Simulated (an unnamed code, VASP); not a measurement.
# ReAu2 (Au-Re-Au stack, (100) layers): VASP beside the unnamed code

One calculation is typed for both programs; each brings its own data sets. How far apart do they land? Of the first pair: The structure shown is the start of the unnamed-code relaxation below; VASP solves that cell, so the two are compared at the walk's first step.

Main program and level: unnamed code; plane waves, with VASP 6.6.1 beside it; PBE.

### Step 1. Set-up

The cell holds 3 atoms: 2 Au and 1 Re. Cell: a = 2.750 Å, b = 2.750 Å, c = 31.578 Å, α = 90.0°, β = 90.0°, γ = 90.0°. It derives from ReAu2. Vacuum lies along c. The height across the vacuum is the one that the program set for its solve, not the one typed.

### Step 2. The unnamed code: relaxation, PBE

The unnamed code runs on its default PAW (the set named soft_2) files.

The two programs are compared at the cell with which this relaxation starts, whose forces are those of its first step.

input.yaml

```yaml
crystal:
  lattice:
    - [2.74983, 0.0, 0.0]
    - [0.0, 2.74983, 0.0]
    - [0.0, 0.0, 14.88884]
  atoms:
    - { symbol: Au, position: [0.0, 0.0, 0.36940419] }
    - { symbol: Re, position: [0.5, 0.5, 0.5] }
    - { symbol: Au, position: [0.0, 0.0, 0.63059581] }
  periodic: [true, true, false]
kpoints:
  mp_grid: { grid: [8, 8, 1] }
hamiltonian:
  xc: pbe
scf:
  occupations: { method: gaussian, width: 0.1 }
output:
  forces: true
  stress: true
  eigenvalues: true
relax:
  adjacent_minimum: "off"
  f_tol: 0.05
  max_steps: 80
  cell: { stress_2d_tol: 0.02 }
```

Launch:

```bash
$ dft run input.yaml --threads 4 --pin off --max-ram 16384MiB --backend cpu --events-out ev --progress --plain --runs-dir out
```

Numbers of over 12 decimals in the logs are rounded to 6 here.

What it wrote:

```text
Warning: crystal.periodic: the lattice vector that does not repeat stood 0.000° off the slab's normal, 14.889 Å along it as the deck builds it. The run solves the slab on a vector along the normal, 31.578 Å long, with every atom where it was (on the deck's vector they left 11.00 Å outside them, and the widest stretch free of ions among them is 1.94 Å). A fractional position that the run reports is one of the run's ce [...]
The last accepted step is kept in <dir> (removed where the run ends without a failure and the disk answers)
crystal.periodic: the lattice vector that does not repeat stood 0.000° off the slab's normal, 14.889 Å along it as the deck builds it. The run solves the slab on a vector along the normal, 31.578 Å long, with every atom where it was (on the deck's vector they left 11.00 Å outside them, and the widest stretch free of ions among them is 1.94 Å). A fractional position that the run reports is one of the run's cell, which [...]
Engine: dft, aarch64-unknown-linux-gnu
Pseudopotentials: kind: paw
Pseudopotential: Au, paw, valence charge 19, recommended cutoff 420 eV (normal), Au.paw
Pseudopotential: Re, paw, valence charge 15, recommended cutoff 420 eV (normal), Re.paw
Functional definition: PBE
  parameter kappa = 0.804
  parameter beta = 0.066725
  exchange = pbe_x(kappa = kappa, mu = beta*pi^2/3)
  correlation = pbe_c(beta = beta)
Crystal: 3 atoms, lattice volume = 238.777 Å³
Basis set: ecut = 420 eV, 4773 PW (Γ), exchange–correlation on 40×40×432 points (8 copies of the dense FFT grid, shifted against one another)
Bands: 32, of which v1, the nominal top of the filled ones, is band 27 counted from 1 (26 counted from 0)
Symmetry: 16 space group operations
Space group: P4/mmm (ITA 123), of the structure as read, at distance tolerance 6.2e-5 Å
k-points: 15 of 64
Non-local potential: Au, projectors of the file, l = 0: 3, l = 1: 2, l = 2: 2, l = 3: 1
Non-local potential: Re, projectors of the file, l = 0: 3, l = 1: 2, l = 2: 2, l = 3: 1
PAW form: soft (Blöchl's): semilocal exchange-correlation on the pseudo side does not see the compensation charge
PAW one-centre angular grid: Au, 590 points (default); XC on 64 Gauss nodes
PAW one-centre angular grid: Re, 590 points (default); XC on 64 Gauss nodes
Initial density: superposition of atomic densities (neutral atoms: chi_scale 0, normalization atom), corrected by the library's trained network
Initial wavefunctions: pseudopotential atomic-orbital guess
Functional: x = pbe(κ = 0.804, μ = 0.219515), c = pbe(β = 0.066725)
SCF iter   1: F=—  HF=-37164.361999 eV  |F-HF|=—  |Δ(HF+E_count)|=         —  Δρ=5.93e-3  dr2=3.16e-1  ethr=1.77e-3  ⟨swp⟩=14.8  Hψ=3735  notcnv=0
preconditioner: auto → LDOS  [metal: Δε(μ)=0.074 eV  Ē_g=7.452 eV  σ=0.100 eV  W_gap=0.39  n_scr=20 (ndim 8)  ℏωp=12.9 eV  f_vac=0.750  D(μ)=2.98/eV (n_scr^D=14)  β→1.0]
SCF iter   2: F=—  HF=-37164.336380 eV  |F-HF|=—  |Δ(HF+E_count)|=   2.56e-2  Δρ=4.57e-3  dr2=6.36e-2  ethr=5.96e-4  ⟨swp⟩=3.6  Hψ=1157  notcnv=0  defer=17
[...]
SCF iter   6: F=—  HF=-37164.444389 eV  |F-HF|=—  |Δ(HF+E_count)|=   2.15e-6  Δρ=2.83e-5  dr2=2.55e-6  ethr=4.51e-8  ⟨swp⟩=3.0  Hψ=889  notcnv=0
SCF iter   7: F=—  HF=-37164.444388 eV  |F-HF|=—  |Δ(HF+E_count)|=   5.25e-7  Δρ=1.14e-5  dr2=5.70e-7  ethr=4.81e-9  ⟨swp⟩=3.2  Hψ=1018  notcnv=0
SCF iter   8: F=—  HF=-37164.444388 eV  |F-HF|=—  |Δ(HF+E_count)|=   1.46e-7  Δρ=8.65e-6  dr2=4.51e-7  ethr=5.66e-10  ⟨swp⟩=12.3  Hψ=2748  notcnv=0
SCF iter   9: F=-37164.444388 eV  HF=-37164.444388 eV  |F-HF|=4.72e-8  |Δ(HF+E_count)|=   4.28e-8  Δρ=3.01e-6  dr2=5.58e-8  ethr=5.66e-10  ⟨swp⟩=5.9  Hψ=2140  notcnv=0
SCF 4 converged in 9 iterations: F = -37164.444388 eV  dr2 = 5.58e-8
relax step   4: F+E_penalty+E_count = -37164.44438811 eV  Δ(F+E_penalty+E_count) = -4.646e-3 eV  max|allowed force component| = 3.706e-2 eV/Å  Δτ_max = 0.0008 Å  P = -0.028 N/m  Ω = 236.278 Å³  energy of the carried Pulay correction = +3.123e-4 eV  fix = [c, alpha, beta]  reactions: c -0.000 N/m  (9 SCF iters, dr2 threshold 3.00e-7 eV, accepted)
[...]
relax step   5: F+E_penalty+E_count = -37164.44489826 eV  Δ(F+E_penalty+E_count) = -5.101e-4 eV  max|allowed force component| = 1.860e-2 eV/Å  Δτ_max = 0.0078 Å  P = +0.001 N/m  Ω = 235.760 Å³  energy of the carried Pulay correction = +3.775e-4 eV  fix = [c, alpha, beta]  reactions: c +0.000 N/m  (9 SCF iters, dr2 threshold 1.04e-9 eV, accepted)
[...]
relax step   6: F+E_penalty+E_count = -37164.44453502 eV  Δ(F+E_penalty+E_count) = +3.632e-4 eV  max|allowed force component| = 1.866e-2 eV/Å  Δτ_max = 0.0000 Å  P = -0.002 N/m  Ω = 235.760 Å³  fix = [c, alpha, beta]  reactions: c -0.000 N/m  stress off target by 1.68e-3 N/m on what of the cell is left free  SCF on the basis re-selected at this cell (its energy is not comparable with the rows above)  (8 SCF iters)
basis re-selected at this cell: Δ(F+E_penalty+E_count) = +3.632e-4 eV, ΔP = -0.002 N/m vs the last step (what re-selecting the basis moved, of the pressure what is left beyond the Pulay correction that the steps carried, after the strain that the cell walked since its last selection, with what the two solves' SCF thresholds leave and, on support functions, any second-order correction that the steps lacked; it is no m [...]
SCF converged after 8 iterations
Free energy (F): -37164.444535 eV
Harris-Foulkes:  -37164.444535 eV  (|F-HF|=3.64e-11)
Internal energy: -37164.422539 eV  (E = F + TS)
E sigma→0 (E₀):  -37164.433537 eV
Entropy (-TS):   -0.021996 eV (-7.332 meV/atom)
Fermi energy:    -5.226347 eV
--- Per-component energies (eV) ---
  E_band       = -1909.362510
  E_kinetic    = 1745.723850
  E_local      = -201527.421088  (includes V_loc(G=0)·N_el)
  E_nonlocal   = 197.173177
  E_hartree    = 99695.636021
  E_xc         = -857.486244
  E_vxc        = -851.309940  (∫ρ·V_xc dr)
  E_paw        = -28071.477178  (= ΣΔE_a)
  E_vpaw       = -864.803056  (= ΣTr[D̂ρ^β])
  E_aug_tail   = 0.002751  (compensation charges beyond the density's cutoff)
  E_ewald      = 91653.426172
  E_smearing   = -0.021996  (= −TS)
  E_closure    = 0.000000  (closes the sum)
  Σ components = -37164.444535   (vs F -37164.444535, Δ=0.00e0)
--- Forces (eV/Å), atoms counted from 1 ---
  atom   1  Au    -0.00000000     0.00000000    -0.01865946
  atom   2  Re     0.00000000    -0.00000000     0.00000000
  atom   3  Au     0.00000000    -0.00000000     0.01865946
  max |Σ_I F_I| component: 1.26e-29 eV/Å
--- 2D stress c σ (N/m, compression-positive) ---
       -0.001680       0.000000       0.000000
        0.000000      -0.001680      -0.000000
        0.000000      -0.000000      -0.000000
  P = ½ c Tr σ = -0.0017 N/m
--- Band table (eV; the first three rows and the last of 15) ---
  k-point 0: bands = [... 23 lower, -7.7916, -7.4258, -7.3974, -5.7803, -4.3127, -3.9188, -3.9188, -2.6161, ... 1 higher]
  k-point 1: bands = [... 23 lower, -7.6636, -7.6636, -7.6004, -5.3119, -5.1416, -3.8478, -3.0708, -2.5281, ... 1 higher]
  k-point 2: bands = [... 23 lower, -8.1940, -8.1339, -6.6204, -5.8523, -3.9648, -3.9185, -3.7370, -0.8975, ... 1 higher]
  k-point 14: bands = [... 23 lower, -6.1807, -6.1801, -4.2950, -1.7272, -1.7272, -0.5754, 1.2749, 1.7470, ... 1 higher]
--- Relaxed structure (5 steps of the walk, 5 accepted, 1 SCFs on fresh bases) ---
  F+E_penalty+E_count = -37164.44453502 eV   max|allowed force component| = 1.866e-2 eV/Å   (the final SCF, on the basis selected at the relaxed cell)
  cell:  # Å, volume = 235.7601 Å³
    - [2.732405, 0, 0]
    - [0, 2.732405, 0]
    - [0, 0, 31.577680]
  atoms:
    - { symbol: Au, position: [0, 0, 0.169221] }
    - { symbol: Re, position: [0.500000, 0.500000, 0.235749] }
    - { symbol: Au, position: [0, 0, 0.302278] }
```

It took 15 s on 4 threads of Arm Neoverse V1, shared host; peak memory 0.61 GiB.

### Step 3. VASP: single point, PBE, start cell, pair 1

The same cell, functional, mesh and smearing now go to VASP, with its own data sets.

Lines of VASP's logs that name or quote its potential files are left out.

INCAR

```
SYSTEM = ReAu2
PREC = Accurate
ENCUT = 520
EDIFF = 1E-06
NELM = 120
ISMEAR = 0
SIGMA = 0.1
LREAL = .FALSE.
ALGO = Normal
GGA = PE
NBANDS = 20
LASPH = .TRUE.
LORBIT = 11
LWAVE = .FALSE.
LCHARG = .FALSE.
ISIF = 2
LDIPOL = .TRUE.
IDIPOL = 3
DIPOL = 0.5 0.5 0.236
LVHAR = .TRUE.
GGA_COMPAT = .FALSE.
NELMDL = -8
KPAR = 2
```

POSCAR

```
ReAu2
1.0
    2.7498300000      0.0000000000      0.0000000000
    0.0000000000      2.7498300000      0.0000000000
    0.0000000000      0.0000000000     31.5776800000
Au Re
2 1
Direct
    0.0000000000      0.0000000000      0.1741736568
    0.0000000000      0.0000000000      0.2973251993
    0.5000000000      0.5000000000      0.2357494281
```

KPOINTS

```
Automatic mesh
0
Gamma
8 8 1
0 0 0
```

PAW data sets: Au and Re (PBE family, release 64).

Launch:

```bash
$ mpirun -np 2 vasp_std
```

What it wrote:

```text
[banner, memory and clock lines left out]
running    2 mpi-ranks, on    1 nodes
 distrk:  each k-point on    1 cores,    2 groups
 distr:  one band on    1 cores,    1 groups

 POSCAR found type information on POSCAR AuRe
 POSCAR found :  2 types and       3 ions
 LDA part: xc-table for (Slater+PW92), standard interpolation
 POSCAR, INCAR and KPOINTS ok, starting setup
 FFT: planning ... GRIDC
 FFT: planning ... GRID_SOFT
 FFT: planning ... GRID
 WAVECAR not read
 entering main loop
       N       E                     dE             d eps       ncg     rms          rms(c)
DAV:   1     0.160311371317E+03    0.16031E+03   -0.10993E+04   912   0.112E+03
DAV:   2    -0.815287181983E+01   -0.16846E+03   -0.15983E+03  1024   0.244E+02
DAV:   3    -0.178222947308E+02   -0.96694E+01   -0.92087E+01   968   0.669E+01
DAV:   4    -0.180976992422E+02   -0.27540E+00   -0.27190E+00   952   0.910E+00
DAV:   5    -0.181040788153E+02   -0.63796E-02   -0.63144E-02   928   0.139E+00
DAV:   6    -0.181043389001E+02   -0.26008E-03   -0.25786E-03   880   0.309E-01
DAV:   7    -0.181043504064E+02   -0.11506E-04   -0.11496E-04   984   0.682E-02
DAV:   8    -0.181043505456E+02   -0.13915E-06   -0.13925E-06   648   0.636E-03    0.290E+01
DAV:   9    -0.167549212264E+02    0.13494E+01   -0.47808E+00   920   0.237E+01    0.156E+01
DAV:  10    -0.170225402485E+02   -0.26762E+00   -0.42684E+00  1056   0.479E+01    0.512E+00
DAV:  11    -0.166095595806E+02    0.41298E+00   -0.38416E+00  1020   0.533E+01    0.424E+00
DAV:  12    -0.164629268438E+02    0.14663E+00   -0.53488E-01  1016   0.145E+01    0.399E-01
DAV:  13    -0.164640984420E+02   -0.11716E-02   -0.23135E-02   852   0.111E+00    0.204E-01
DAV:  14    -0.164640243057E+02    0.74136E-04   -0.14773E-03  1024   0.469E-01    0.997E-02
DAV:  15    -0.164640648681E+02   -0.40562E-04   -0.23906E-04  1032   0.314E-01    0.248E-02
DAV:  16    -0.164640724137E+02   -0.75456E-05   -0.18702E-05   928   0.504E-02    0.863E-03
DAV:  17    -0.164640802904E+02   -0.78767E-05   -0.31955E-06   672   0.155E-02    0.323E-03
DAV:  18    -0.164640862257E+02   -0.59353E-05   -0.11408E-06   552   0.103E-02    0.185E-03
DAV:  19    -0.164640917653E+02   -0.55396E-05   -0.83515E-07   452   0.105E-02    0.123E-03
DAV:  20    -0.164640967717E+02   -0.50064E-05   -0.10030E-06   524   0.100E-02    0.119E-03
DAV:  21    -0.164641010244E+02   -0.42528E-05   -0.13342E-06   472   0.810E-03    0.121E-03
DAV:  22    -0.164641010481E+02   -0.23640E-07   -0.44190E-07   496   0.764E-03
   1 F= -.16464101E+02 E0= -.16453388E+02  d E =-.214255E-01
```

From OUTCAR (step 3):

```text
ion  position               nearest neighbor table
   1  0.000  0.000  0.174-   3 2.75   3 2.75   3 2.75   3 2.75
   2  0.000  0.000  0.297-   3 2.75   3 2.75   3 2.75   3 2.75
   3  0.500  0.500  0.236-   2 2.75   2 2.75   2 2.75   2 2.75   1 2.75   1 2.75   1 2.75   1 2.75

  LATTYP: Found a simple tetragonal cell.
 ALAT       =     2.7498300000
 C/A-ratio  =    11.4835026165

 Subroutine GETGRP returns: Found 16 space group operations
 (whereof  8 operations were pure point group operations)

The static configuration has the point symmetry C_4v.
 The point group associated with its full space group is D_4h.

 Found     15 irreducible k-points:

   k-points           NKPTS =     15   k-points in BZ     NKDIM =     15   number of bands    NBANDS=     20

   dimension x,y,z NGX =    20 NGY =   20 NGZ =  240
   dimension x,y,z NGXF=    40 NGYF=   40 NGZF=  480

   ENCUT  =  520.0 eV  38.22 Ry    6.18 a.u.   5.11  5.11 58.71*2*pi/ulx,y,z

   NELECT =      29.0000    total number of electrons

 k-points in reciprocal lattice and weights: Automatic mesh
   0.00000000  0.00000000  0.00000000       0.016
   0.12500000  0.00000000  0.00000000       0.062
   0.25000000  0.00000000  0.00000000       0.062
   0.37500000  0.00000000  0.00000000       0.062
   0.50000000  0.00000000  0.00000000       0.031
   0.12500000  0.12500000  0.00000000       0.062
   0.25000000  0.12500000  0.00000000       0.125
   0.37500000  0.12500000  0.00000000       0.125
   0.50000000  0.12500000  0.00000000       0.062
[...]
0.50000000  0.37500000  0.00000000       0.062
   0.50000000  0.50000000  0.00000000       0.016

 dipolmoment           0.000000      0.000000     -0.000001 electrons x Angstroem

 average (electrostatic) potential at core
       1 -76.2160       2 -76.2160       3 -49.8830

 E-fermi :  -2.2346

 k-point     1 :       0.0000    0.0000    0.0000
  band No.  band energies     occupation
    ...
     11      -5.6950      2.00000
     12      -4.8684      2.00000
     13      -4.7977      2.00000
     14      -4.5536      2.00000
     15      -2.4415      1.99656
     16      -1.0497      0.00000
     17      -1.0497      0.00000
     18      -0.9737      0.00000
     19       0.0489      0.00000
     20       2.7042      0.00000

 k-point     2 :       0.1250    0.0000    0.0000
  band No.  band energies     occupation
    ...
     11      -5.5155      2.00000
     12      -5.0890      2.00000
     13      -5.0678      2.00000
     14      -4.3702      2.00000
     15      -2.3472      1.88877
     16      -1.8867      0.00000
     17      -0.9551      0.00000
     18      -0.3572      0.00000
     19       0.6852      0.00000
     20       3.0083      0.00000

 k-point     3 :       0.2500    0.0000    0.0000
  band No.  band energies     occupation
    ...
     11      -5.5800      2.00000
     12      -5.5149      2.00000
     13      -5.1558      2.00000
     14      -3.5659      2.00000
     15      -2.9216      2.00000
     16      -1.1366      0.00000
     17      -0.8203      0.00000
     18      -0.7026      0.00000
     19       2.2864      0.00000
     20       3.8698      0.00000

  Total        2.4805925      2.4805925      3.6434155      0.0000000      0.0000000      0.0000000
  in kB       16.6446284     16.6446284     24.4471012      0.0000000      0.0000000      0.0000000
  external PRESSURE =      19.2454526 kB  Pullay stress =       0.0000000 kB

  energy-cutoff  :      520.00
  volume of cell :      238.78
      direct lattice vectors                 reciprocal lattice vectors
     2.749830000  0.000000000  0.000000000     0.363658844  0.000000000  0.000000000
     0.000000000  2.749830000  0.000000000     0.000000000  0.363658844  0.000000000
     0.000000000  0.000000000 31.577680000     0.000000000  0.000000000  0.031667938

 POSITION                                       TOTAL-FORCE (eV/Angst)
 -----------------------------------------------------------------------------------
      0.00000      0.00000      5.50000         0.000000     -0.000000     -0.948236
      0.00000      0.00000      9.38884        -0.000000      0.000000      0.948236
      1.37492      1.37492      7.44442         0.000000     -0.000000      0.000000
 -----------------------------------------------------------------------------------
    total drift:                                0.000000      0.000000      0.000050

  FREE ENERGIE OF THE ION-ELECTRON SYSTEM (eV)
  ---------------------------------------------------
  free  energy   TOTEN  =       -16.4641010481 eV

  energy  without entropy=      -16.4426755169  energy(sigma->0) =      -16.45338828

 vacuum level on the upper side and lower side of the slab         2.967         2.967

 total charge
# of ion       s       p       d       tot
------------------------------------------
    1        0.631   0.448   8.685   9.765
    2        0.631   0.448   8.685   9.765
    3        0.547   0.520   4.817   5.884
--------------------------------------------------
tot          1.810   1.417  22.187  25.413

[... 3 further parts left out ...]
```

The data set Re keeps the semicore shell frozen, which is cheaper and a little less accurate.

### Step 4. Side by side

Known differences besides the potentials themselves: the unnamed code cuts the interaction across the vacuum, VASP repeats the sheet with a dipole correction (LDIPOL); the data sets hold 53 valence electrons in the unnamed code (on its default PAW (the set named soft_2) files) and 29 in VASP; the cutoff is 420 eV in the unnamed code and 520 eV in VASP. Total energies have different zeros and are not compared.

Forces (eV/Å; atoms numbered as in POSCAR):

```csv
atom,"unnamed code x, y, z","VASP x, y, z"
Au1,"0.000, 0.000, -0.938","0.000, 0.000, -0.948"
Au2,"0.000, 0.000, 0.938","0.000, 0.000, 0.948"
Re3,"0.000, 0.000, 0.000","0.000, 0.000, 0.000"
```

The forces differ by 4.8 meV/Å r.m.s., which is 1.1 % of the r.m.s. force of 0.447 eV/Å (both taken over all components). Where the cell holds vacuum, a pressure given here is an average over it and none of the material.

### Step 5. The unnamed code: relaxation, PBE

This run makes the geometry at which the two programs are then compared.

The structure compared here is the end of the unnamed-code relaxation.

This is the run of step 2 again, met here at its other cell.

### Step 6. VASP: single point, PBE, relaxed cell, pair 2

The same cell, functional, mesh and smearing now go to VASP, with its own data sets.

INCAR is that of step 3.

POSCAR

```
ReAu2
1.0
    2.7324047144      0.0000000000      0.0000000000
    0.0000000000      2.7324047144      0.0000000000
    0.0000000000      0.0000000000     31.5776804790
Au Re
2 1
Direct
    0.0000000000      0.0000000000      0.1692205804
    0.0000000000      0.0000000000      0.3022782686
    0.5000000000      0.5000000000      0.2357494245
```

KPOINTS is that of step 3.

Launch:

```bash
$ mpirun -np 2 vasp_std
```

What it wrote:

```text
[... set-up lines as in an earlier step ...]
 entering main loop
       N       E                     dE             d eps       ncg     rms          rms(c)
DAV:   1     0.155749467074E+03    0.15575E+03   -0.11291E+04   924   0.114E+03
DAV:   2    -0.679694762777E+01   -0.16255E+03   -0.15005E+03   992   0.238E+02
DAV:   3    -0.177411566680E+02   -0.10944E+02   -0.10211E+02   976   0.635E+01
DAV:   4    -0.180955113044E+02   -0.35435E+00   -0.34968E+00   916   0.992E+00
[...]
DAV:  22    -0.165887726792E+02   -0.18480E-05   -0.40390E-07   444   0.107E-02    0.348E-03
DAV:  23    -0.165887737487E+02   -0.10695E-05   -0.12778E-07   424   0.679E-03    0.115E-03
DAV:  24    -0.165887742333E+02   -0.48461E-06   -0.87702E-08   372   0.703E-03
   1 F= -.16588774E+02 E0= -.16578064E+02  d E =-.214201E-01
```

OUTCAR, selected parts (step 6):

```text
  Total       -0.1010792     -0.1010792      0.0770041      0.0000000      0.0000000     -0.0000000
  in kB       -0.6869134     -0.6869134      0.5233040      0.0000000      0.0000000     -0.0000000
  external PRESSURE =      -0.2835076 kB  Pullay stress =       0.0000000 kB

 POSITION                                       TOTAL-FORCE (eV/Angst)
 -----------------------------------------------------------------------------------
      0.00000      0.00000      5.34359         0.000000     -0.000000     -0.027821
      0.00000      0.00000      9.54525        -0.000000      0.000000      0.027821
      1.36620      1.36620      7.44442         0.000000      0.000000     -0.000000
 -----------------------------------------------------------------------------------
    total drift:                               -0.000000      0.000000     -0.000068

  FREE ENERGIE OF THE ION-ELECTRON SYSTEM (eV)
  ---------------------------------------------------
  free  energy   TOTEN  =       -16.5887742333 eV

  energy  without entropy=      -16.5673541201  energy(sigma->0) =      -16.57806418

[... 1 part as in an earlier step ...]

[... 2 further parts left out ...]
[key lines of the parts left out:]
E-fermi :  -2.2351
```

The run ends at a pressure of -0.03 GPa, with forces up to 0.028 eV/Å.

(Part 1 of 2 ends here.)

[Lines on the potential files, build, host, timing and source positions are cut from VASP's logs without a mark.]

[Logs are printed without paths, hosts, clocks, repeated set-up lines and the standing remarks that a program may print on its own settings, such as how far it seeks lower states.]

[Hosts, paths, dates, database ids (printed as entryN), source tags and the programs' standing remarks are cut or masked in the printed files.]

[VASP runs that did not converge can be left out without a line of their own.]
